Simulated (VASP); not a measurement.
# Na2BrF (P4/mmm) in VASP: G0W0 quasiparticle levels with r2SCAN

Aim: the G0W0 quasiparticle levels of Na2BrF with r2SCAN.

Everything below comes from runs of VASP 6.6.1. Logs are shortened: lines on timing, memory, paths and dates and some standing lists are left out, and cuts for length are marked.

## Step 1: The cell of the first run

It takes space group P4/mmm (No. 123, tetragonal). The conventional cell has a = 3.889 Å, b = 3.889 Å, c = 5.431 Å, α = 90.00°, β = 90.00°, γ = 90.00°. F (site symmetry 4/mmm) has 6 Na at 2.72 to 2.75 Å within 3.6 Å. Na (site symmetry 4/mmm) has 2 F at 2.72 Å and 4 Br at 2.75 Å within 3.6 Å. Within 3.6 Å of Na (site symmetry 4/mmm) lie 2 Br at 2.72 Å and 4 F at 2.75 Å. Br (site symmetry 4/mmm) has 6 Na at 2.72 to 2.75 Å within 3.6 Å.

## Step 2: G0W0 quasiparticle levels, r2SCAN

POSCAR

```
Na2BrF
1.0
    3.8886856644      0.0000000000      0.0000000000
    0.0000000000      3.8886856644      0.0000000000
    0.0000000000      0.0000000000      5.4305677961
F Na Br
1 2 1
Direct
    0.0000000000      0.0000000000      0.0000000000
    0.0000000000      0.0000000000      0.5000000000
    0.5000000000      0.5000000000      0.0000000000
    0.5000000000      0.5000000000      0.5000000000
```

INCAR.step1

```
PREC = Accurate ; ENCUT = 500
EDIFF = 1E-8 ; ISMEAR = 0
SIGMA = 0.01 ; LREAL = F
LASPH = T ; NELM = 100
ALGO = Normal ; LWAVE = T
LCHARG = F ; METAGGA = R2SCAN
LMIXTAU = T
```

INCAR.step2

```
PREC = Accurate ; ENCUT = 500
EDIFF = 1E-8 ; ISMEAR = 0
SIGMA = 0.01 ; LREAL = F
LASPH = T ; NELM = 1
ALGO = Exact ; LWAVE = T
LCHARG = F ; METAGGA = R2SCAN
LMIXTAU = T ; NBANDS = 324
LOPTICS = T ; ISTART = 1
```

INCAR.step3

```
PREC = Accurate ; ENCUT = 500
EDIFF = 1E-8 ; ISMEAR = 0
SIGMA = 0.01 ; LREAL = F
LASPH = T ; ALGO = EVGW0
LWAVE = F ; LCHARG = F
METAGGA = R2SCAN ; LMIXTAU = T
NELMGW = 1 ; NBANDS = 324
ENCUTGW = 140.0 ; NOMEGA = 96
PRECFOCK = Fast ; ISTART = 1
NBANDSGW = 24 ; OMEGAMAX = 20
```

KPOINTS

```
Automatic mesh
0
Gamma
  4 4 2
```

Potentials or basis: VASP PAW PBE potentials, release 64 (F_GW, Na_sv_GW, Br_GW).

Started as:

```console
$ cat potpaw_PBE.64/F_GW/POTCAR potpaw_PBE.64/Na_sv_GW/POTCAR potpaw_PBE.64/Br_GW/POTCAR > POTCAR
$ cp INCAR.step1 INCAR
$ mpirun -np 1 vasp_std > vasp.out
$ cp INCAR.step2 INCAR
$ mpirun -np 1 vasp_std > vasp.out
$ cp INCAR.step3 INCAR
$ mpirun -np 1 vasp_std > vasp.out
```

OUTCAR:

```text
PREC = Accurate
   ENCUT = 500
   EDIFF = 1E-8
   ISMEAR = 0
   LREAL = F
   LASPH = T
   METAGGA = R2SCAN
   NELMGW = 1
   ENCUTGW = 140.0
   PRECFOCK = Fast
   ISTART = 1

 ion  position               nearest neighbor table
   1  0.000  0.000  0.000-
   2  0.000  0.000  0.500-   4 2.75   4 2.75   4 2.75   4 2.75
   3  0.500  0.500  0.000-   4 2.72   4 2.72
   4  0.500  0.500  0.500-   3 2.72   3 2.72   2 2.75   2 2.75   2 2.75   2 2.75

  LATTYP: Found a simple tetragonal cell.
 ALAT       =     3.8886856644
 C/A-ratio  =     1.3965046972

  Lattice vectors:

 A1 = (   3.8886856644,   0.0000000000,   0.0000000000)
 A2 = (   0.0000000000,   3.8886856644,   0.0000000000)
 A3 = (   0.0000000000,   0.0000000000,   5.4305677961)

Analysis of symmetry for initial positions (statically):
=====================================================================
 Subroutine PRICEL returns:
 Original cell was already a primitive cell.

 Routine SETGRP: Setting up the symmetry group for a
 simple tetragonal supercell.

 Subroutine GETGRP returns: Found 16 space group operations
 (whereof 16 operations were pure point group operations)
 out of a pool of 16 trial point group operations.

The static configuration has the point symmetry D_4h.

Analysis of symmetry for dynamics (positions and initial velocities):
=====================================================================
 Subroutine PRICEL returns:
 Original cell was already a primitive cell.

 Routine SETGRP: Setting up the symmetry group for a
 simple tetragonal supercell.

 Subroutine GETGRP returns: Found 16 space group operations
 (whereof 16 operations were pure point group operations)
 out of a pool of 16 trial point group operations.

The dynamic configuration has the point symmetry D_4h.

 Subroutine INISYM returns: Found 16 space group operations
 (whereof 16 operations are pure point group operations),
 and found     1 'primitive' translations

----------------------------------------------------------------------------------------

                                     Primitive cell

  volume of cell :      82.1204

  direct lattice vectors                    reciprocal lattice vectors
     3.888685664  0.000000000  0.000000000     0.257156296  0.000000000  0.000000000
     0.000000000  3.888685664  0.000000000     0.000000000  0.257156296  0.000000000
     0.000000000  0.000000000  5.430567796     0.000000000  0.000000000  0.184142807

  length of vectors
     3.888685664  3.888685664  5.430567796     0.257156296  0.257156296  0.184142807
[... 45 lines left out ...]
  0.250000  0.250000  0.000000      4.000000
  0.500000  0.250000  0.000000      4.000000
  0.500000  0.500000  0.000000      1.000000
  0.000000  0.000000  0.500000      1.000000
  0.250000  0.000000  0.500000      4.000000
  0.500000  0.000000  0.500000      2.000000
  0.250000  0.250000  0.500000      4.000000
  0.500000  0.250000  0.500000      4.000000
  0.500000  0.500000  0.500000      1.000000
   k-points           NKPTS =     12   k-points in BZ     NKDIM =     32   number of bands    NBANDS=    324
   number of dos      NEDOS =    301   number of ions     NIONS =      4
   total plane-waves  NPLWV =  31360
   dimension x,y,z NGX =    28 NGY =   28 NGZ =   40
   dimension x,y,z NGXF=    56 NGYF=   56 NGZF=   80
   ions per type =               1   2   1
   NGX,Y,Z   is equivalent  to a cutoff of  11.97, 11.97, 12.25 a.u.
   NGXF,Y,Z  is equivalent  to a cutoff of  23.94, 23.94, 24.49 a.u.
 SYSTEM =  unknown system
   PREC   = accura    normal or accurate (medium, high low for compatibility)
   ISTART =      1    job   : 0-new  1-cont  2-samecut
   ICHARG =      0    charge: 1-file 2-atom 10-const
   ISPIN  =      1    spin polarized calculation?
   LNONCOLLINEAR =      F non collinear calculations
   LSORBIT =      F    spin-orbit coupling
   LASPH  =      T    aspherical Exc in radial PAW
   ENCUT  =  500.0 eV  36.75 Ry    6.06 a.u.   7.09  7.09  9.90*2*pi/ulx,y,z
   NELM   =     60;   NELMIN=  2; NELMDL=  0     # of ELM steps
   EDIFF  = 0.1E-07   stopping-criterion for ELM
   LREAL  =      F    real-space projection
   EDIFFG = 0.1E-06   stopping-criterion for IOM
   NSW    =      0    number of steps for IOM
   IBRION =     -1    ionic relax: 0-MD 1-quasi-New 2-CG
   NFREE  =      0    steps in history (QN), initial steepest desc. (CG)
   ISIF   =      0    stress and relaxation
   ISYM   =      3    0-nonsym 1-usesym 2-fastsym
   POTIM  = 0.5000    time-step for ionic-motion
   TEBEG  =    0.0;   TEEND  =   0.0 temperature during run
   PSTRESS=    0.0 pullay stress
   NELECT =      32.0000    total number of electrons
   NUPDOWN=      -1.0000    fix difference up-down
   EMIN   =  10.00;   EMAX   =-10.00  energy-range for DOS
   EFERMI =   0.00;   METHOD = LEGACY
   ISMEAR =     0;   SIGMA  =   0.01  broadening in eV -4-tet -1-fermi 0-gaus
   EFERMI_NEDOS =   21; number of points for ismear=-14 and -15
   IALGO  =     38    algorithm
   IMIX   =      4    mixing-type and parameters
     AMIX     =   0.40;   BMIX     =  1.00
     AMIX_MAG =   1.60;   BMIX_MAG =  1.00
  volume/ion in A,a.u.               =      20.53       138.54
  Fermi-wavevector in a.u.,A,eV,Ry     =   1.195752  2.259644 19.453927  1.429823
  Thomas-Fermi vector in A             =   2.331710
   LORBIT       =      0    0 simple, 1 ext, 2 COOP (PROOUT), +10 PAW based schemes
   METAGGA = R2SCAN    functional components
   LHFCALC =     T    Hartree Fock is set to
   PRECFOCK=fast      Normal, Fast or Accurate (Low or Medium for compatibility)
   ENCUT4O =  -1.0   cutoff for four orbital integrals eV
   NKREDX  =     1    reduce k-point grid by
   NKREDY  =     1    reduce k-point grid by
   NKREDZ  =     1    reduce k-point grid by
   AEXX    =    1.0000 exact exchange contribution
   HFSCREEN=    0.0000 screening length (either q_TF or 0.3 A-1)
   HFSCREENC=   0.0000 screening length for correlation (either q_TF or 0.3 A-1)
   ENCUTFOCK=  -1.0 apply spherical cutoff to Coloumb kernel
   IVDW    =     0    specifies the selected vdW correction
   LEPSILON=     F    determine dielectric tensor
   LRPA    =     F    only Hartree local field effects (RPA)
   LRPAFORCE           =     F    calculate RPA forces
   ENCUTGW             = 140.0    cutoff for response function in eV
   ENCUTGWSOFT         = 112.0    soft cutoff for Coulomb kernel in GW response function in eV
   ENCUTLF             =  -1.0    cutoff for local field effects
   NELMGW              =     1    number of iterations in solving QP/BSE equation
   NELMHF              =     1    number of iterations in the inner HF iteration
   NKREDLFX            =     1    NKREDLFY  =   1   NKREDLFZ  =   1
 non-spin polarized calculation
 Gauss-broadening in eV      SIGMA  =   0.01
  energy-cutoff  :      500.00
  volume of cell :       82.12
 maximum number of plane-waves:      2096
  NGX = 16; NGY = 16; NGZ = 24
   NGX = 15   NGY = 15   NGZ = 19
 maximum number of plane-waves:       319

 QP shifts <psi_nk| G(iteration)W_0 |psi_nk>: iteration 1
 for sc-GW calculations column KS-energies equals QP-energies in previous step
 and V_xc(KS)=  KS-energies - (<T + V_ion + V_H > + <T+V_H+V_ion>^1  + <V_x>^1)

 k-point   1 :       0.0000    0.0000    0.0000
  band No.  KS-energies  QP-energies   sigma(KS)   V_xc(KS)     V^pw_x(r,r')   Z            occupation Imag(sigma)

      1     -52.9260     -60.3088     -41.6526     -32.2053     -49.3045       0.7815       2.0000       0.2305
      2     -52.8842     -60.5217     -41.9159     -32.2130     -49.2973       0.7871       2.0000       0.1820
      3     -23.3984     -28.4110     -35.8019     -29.6953     -41.4413       0.8209       2.0000       0.0422
      4     -23.3984     -28.4110     -35.8019     -29.6953     -41.4413       0.8209       2.0000       0.0422
      5     -23.3791     -28.5853     -35.9927     -29.6547     -41.4010       0.8214       2.0000       0.0386
      6     -23.3412     -28.4146     -35.9018     -29.7360     -41.4652       0.8228       2.0000       0.0329
[... 324 lines left out ...]
     23      11.2737      12.0004      -6.2831      -7.1583      -2.8384       0.8304       0.0000      -0.0745
     24      11.2737      12.0004      -6.2831      -7.1583      -2.8384       0.8304       0.0000      -0.0745
```

It took 20 min on 1 thread of AMD EPYC 9R45 (Zen 5), shared host; peak memory 1.3 GiB.

What came out:

```
Quasiparticle gap                                   : 7.99 eV
Least direct quasiparticle gap                      : 7.99 eV
Band gap of the starting levels on the mesh         : 5.21 eV
Least direct gap of the starting levels on the mesh : 5.21 eV
```

Caveat: the k points lie up to 0.58 Å⁻¹ apart; bands, screening cutoff and mesh are small and nothing is extrapolated, so the quasiparticle values aren't converged.
